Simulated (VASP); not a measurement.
A convergence study with VASP on PdIn (CsCl type): a few settings are varied, all else stays as given below, so the limit is that of these other settings. The cell's lengths are 1 % over those of the tabulated start and one atom is moved, so it is off equilibrium.

```
CELL_PARAMETERS angstrom
      3.28250     0.00000     0.00000
      0.00000     3.28250     0.00000
      0.00000     0.00000     3.28250
ATOMIC_POSITIONS crystal
  In 0.50000 0.50000 0.50000
  Pd 0.01846 0.00000 0.00000
```

Calculation: PBE GGA, VASP's PBE PAW potentials (set 64) (plane waves; VASP). The last row used: LREAL = Auto, 600 eV cut-off, 9×9×9 Γ-centred mesh, first-order Methfessel-Paxton smearing of 0.10 eV, potentials In_d Pd.

| setting | E (eV/atom) | pressure (GPa) | largest force (eV/Å) | plane waves |
|---|---|---|---|---|
| ENCUT = 300, LREAL = .FALSE., PREC = Normal | -4.3640 | 2.25 | 0.243 | 437 |
| ENCUT = 400, LREAL = .FALSE., PREC = Normal | -4.3620 | 2.46 | 0.244 | 656 |
| ENCUT = 500, LREAL = .FALSE., PREC = Normal | -4.3620 | 2.68 | 0.243 | 922 |
| ENCUT = 600, LREAL = .FALSE., PREC = Normal | -4.3620 | 2.67 | 0.243 | 1197 |
| ENCUT = 500, LREAL = .FALSE., PREC = Accurate | -4.3620 | 2.68 | 0.243 | 922 |
| ENCUT = 600, LREAL = .FALSE., PREC = Accurate | -4.3620 | 2.67 | 0.243 | 1197 |
| ENCUT = 300, LREAL = Auto, PREC = Normal | -4.3633 | 2.20 | 0.250 | 437 |
| ENCUT = 400, LREAL = Auto, PREC = Normal | -4.3622 | 2.63 | 0.249 | 656 |
| ENCUT = 500, LREAL = Auto, PREC = Normal | -4.3628 | 2.76 | 0.244 | 922 |
| ENCUT = 600, LREAL = Auto, PREC = Normal | -4.3628 | 2.83 | 0.248 | 1197 |
| ENCUT = 300, LREAL = Auto, PREC = Accurate | ? | 2.25 | 0.244 | 437 |
| ENCUT = 400, LREAL = Auto, PREC = Accurate | -4.3617 | 2.44 | 0.243 | 656 |
| ENCUT = 500, LREAL = Auto, PREC = Accurate | -4.3620 | 2.53 | 0.246 | 922 |
| ENCUT = 600, LREAL = Auto, PREC = Accurate | -4.3632 | 2.55 | 0.243 | 1197 |

Problem. Fill in the missing entry. With LREAL = Auto the projectors are applied in real space, which adds a small scatter that need not shrink with the cut-off.

Solution. 
- ENCUT = 300, LREAL = Auto, PREC = Accurate, E (eV/atom): -4.3639

Left out are rungs that failed or repeat a setting and relaxations that didn't move; long series are thinned to 24 rows.

The compound is PdIn in the CsCl type structure. The cell was not relaxed at this level, it is distorted from the ideal structure. The electron count is odd and the run is not spin-polarised, which forces a metal.
